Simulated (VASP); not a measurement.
All values below come from LDA (Ceperley-Alder, Perdew-Zunger), VASP's LDA PAW potentials (set 64) (plane waves; VASP).

Input for VASP

### POSCAR
```
IrO2
1
    4.4524610214     0.0000000000     0.0000000000
    0.0000000000     4.4524610214     0.0000000000
    0.0000000000     0.0000000000     3.1477611500
Ir O
2 4
Direct
  0.0000000000   0.0000000000   0.0000000000
  0.5000000000   0.5000000000   0.5000000000
  0.3089411369   0.3089411369   0.0000000000
  0.8089411369   0.1910588631   0.5000000000
  0.1910588631   0.8089411369   0.5000000000
  0.6910588631   0.6910588631   0.0000000000
```

INCAR:
```
SYSTEM  =  IrO2
PREC  =  Accurate; ENCUT  =  620; LREAL  =  .False.
LASPH  =  .True.
EDIFF  =  1E-6; NELM  =  100; ALGO  =  Normal
LMAXMIX  =  6
ISMEAR  =  1; SIGMA  =  0.1
IBRION  =  2; NSW  =  40; ISIF  =  3
EDIFFG  =  -0.02
LWAVE  =  .False.; LCHARG  =  .False.
```

**KPOINTS**
```
Automatic mesh
0
gamma
7 7 10
0 0 0
```

POTCAR, in this order: Ir O (LDA.64 set). Program: vasp_std.

Output

OUTCAR:
```
 ion  position               nearest neighbor table
   1  0.000  0.000  0.000-   3 1.95   6 1.95   5 1.98   4 1.98   4 1.98   5 1.98
   2  0.500  0.500  0.500-   4 1.95   5 1.95   3 1.98   6 1.98   3 1.98   6 1.98
   3  0.309  0.309  0.000-   1 1.95   2 1.98   2 1.98
   4  0.809  0.191  0.500-   2 1.95   1 1.98   1 1.98
   5  0.191  0.809  0.500-   2 1.95   1 1.98   1 1.98
   6  0.691  0.691  0.000-   1 1.95   2 1.98   2 1.98
  LATTYP: Found a simple tetragonal cell.
 ALAT       =     4.4524610214
 C/A-ratio  =     0.7069710739
 Subroutine PRICEL returns:
 Original cell was already a primitive cell.
 Subroutine GETGRP returns: Found 16 space group operations
The static configuration has the point symmetry D_2h.
 The point group associated with its full space group is D_4h.
The dynamic configuration has the point symmetry D_2h.
 Subroutine INISYM returns: Found 16 space group operations
 Subroutine IBZKPT returns following result:
 Found     60 irreducible k-points:

 Following reciprocal coordinates:
            Coordinates               Weight
  0.000000  0.000000  0.000000      1.000000
  0.142857  0.000000  0.000000      4.000000
  0.285714  0.000000  0.000000      4.000000
  0.428571  0.000000  0.000000      4.000000
  0.142857  0.142857  0.000000      4.000000
  0.285714  0.142857  0.000000      8.000000
  0.428571  0.142857  0.000000      8.000000
  0.285714  0.285714  0.000000      4.000000
  0.428571  0.285714  0.000000      8.000000
  0.428571  0.428571  0.000000      4.000000
  0.000000  0.000000  0.100000      2.000000
  0.142857  0.000000  0.100000      8.000000
  0.285714  0.000000  0.100000      8.000000
  0.428571  0.000000  0.100000      8.000000
  0.142857  0.142857  0.100000      8.000000
  0.285714  0.142857  0.100000     16.000000
  0.428571  0.142857  0.100000     16.000000
  0.285714  0.285714  0.100000      8.000000
...
```

File OSZICAR:
```
       N       E                     dE             d eps       ncg     rms          rms(c)
DAV:   1     0.542591734235E+03    0.54259E+03   -0.23850E+04  3000   0.194E+03
DAV:   2     0.159836706662E+02   -0.52661E+03   -0.51640E+03  3065   0.516E+02
DAV:   3    -0.533579220819E+02   -0.69342E+02   -0.67568E+02  4536   0.181E+02
DAV:   4    -0.564927832767E+02   -0.31349E+01   -0.30848E+01  3683   0.368E+01
DAV:   5    -0.565871329337E+02   -0.94350E-01   -0.94208E-01  4179   0.670E+00    0.541E+01
DAV:   6    -0.496640473379E+02    0.69231E+01   -0.48046E+01  4530   0.635E+01    0.235E+01
DAV:   7    -0.489975833262E+02    0.66646E+00   -0.60246E+00  4577   0.297E+01    0.157E+01
DAV:   8    -0.488271475161E+02    0.17044E+00   -0.56091E-01  4760   0.876E+00    0.771E-01
DAV:   9    -0.488242936419E+02    0.28539E-02   -0.32358E-02  3631   0.131E+00    0.393E-01
DAV:  10    -0.488229493656E+02    0.13443E-02   -0.53313E-03  4301   0.907E-01    0.127E-01
DAV:  11    -0.488228495960E+02    0.99770E-04   -0.96885E-04  4071   0.253E-01    0.383E-02
DAV:  12    -0.488228339901E+02    0.15606E-04   -0.68980E-05  4643   0.100E-01    0.123E-02
DAV:  13    -0.488228341130E+02   -0.12294E-06   -0.67398E-06  3476   0.193E-02
   1 F= -.48822834E+02 E0= -.48822983E+02  d E =-.488228E+02
       N       E                     dE             d eps       ncg     rms          rms(c)
DAV:   1    -0.488250699466E+02   -0.22360E-02   -0.10785E-01  3106   0.328E+00    0.622E-01
DAV:   2    -0.488228276902E+02    0.22423E-02   -0.56422E-03  3215   0.570E-01    0.352E-01
DAV:   3    -0.488224463621E+02    0.38133E-03   -0.20119E-03  4494   0.432E-01    0.109E-01
DAV:   4    -0.488224365632E+02    0.97989E-05   -0.74523E-05  3788   0.718E-02    0.481E-02
DAV:   5    -0.488224337656E+02    0.27976E-05   -0.85099E-06  3717   0.174E-02    0.211E-03
DAV:   6    -0.488224337741E+02   -0.84851E-08   -0.48596E-07  1852   0.726E-03
   2 F= -.48822434E+02 E0= -.48822606E+02  d E =0.400339E-03
       N       E                     dE             d eps       ncg     rms          rms(c)
DAV:   1    -0.488241977815E+02   -0.17640E-02   -0.51961E-02  3074   0.227E+00    0.429E-01
DAV:   2    -0.488231198615E+02    0.10779E-02   -0.27092E-03  3156   0.395E-01    0.245E-01
DAV:   3    -0.488229360846E+02    0.18378E-03   -0.96738E-04  4490   0.299E-01    0.768E-02
DAV:   4    -0.488229313709E+02    0.47136E-05   -0.36414E-05  3734   0.500E-02    0.338E-02
DAV:   5    -0.488229299678E+02    0.14032E-05   -0.43984E-06  3373   0.126E-02    0.146E-03
DAV:   6    -0.488229299676E+02    0.14143E-09   -0.25827E-07  1694   0.530E-03
   3 F= -.48822930E+02 E0= -.48823086E+02  d E =-.958546E-04
```

### OUTCAR
```
------------------------ aborting loop because EDIFF is reached ----------------------------------------
  FORCE on cell =-STRESS in cart. coord.  units (eV):
  Direction    XX          YY          ZZ          XY          YZ          ZX
  --------------------------------------------------------------------------------------
  Total       -0.0147665     -0.0147665      0.0178315     -0.0000000      0.0000000      0.0000000
  in kB       -0.3795549     -0.3795549      0.4583369     -0.0000000      0.0000000      0.0000000
  external PRESSURE =      -0.1002576 kB  Pullay stress =       0.0000000 kB
  volume of cell :       62.33
      direct lattice vectors                 reciprocal lattice vectors
     4.451046672 -0.000000000  0.000000000     0.224666258  0.000000000  0.000000000
    -0.000000000  4.451046672  0.000000000     0.000000000  0.224666258  0.000000000
     0.000000000  0.000000000  3.146224341     0.000000000  0.000000000  0.317841289
  FREE ENERGIE OF THE ION-ELECTRON SYSTEM (eV)
  ---------------------------------------------------
  free  energy   TOTEN  =       -48.8229299676 eV

  energy  without entropy=      -48.8233973745  energy(sigma->0) =      -48.82308577

 reached required accuracy - stopping structural energy minimisation
```
(Selected blocks of OUTCAR.)

File CONTCAR:
```
IrO2
   1.00000000000000
     4.4510466716173260   -0.0000000000000000    0.0000000000000000
    -0.0000000000000000    4.4510466716173260    0.0000000000000000
     0.0000000000000000    0.0000000000000000    3.1462243410426161
  Ir              O
     2     4
Direct
     0.0000000000000000    0.0000000000000000    0.0000000000000000
     0.5000000000000000    0.5000000000000000    0.5000000000000000
     0.3089741501999889    0.3089741501999889    0.0000000000000000
     0.8089741501999889    0.1910258498000111    0.5000000000000000
     0.1910258498000111    0.8089741501999889    0.5000000000000000
     0.6910258498000111    0.6910258498000111    0.0000000000000000
```

The compound is IrO2 in the rutile structure. This run relaxes it. Symmetry was kept, so distortions that lower it aren't found.
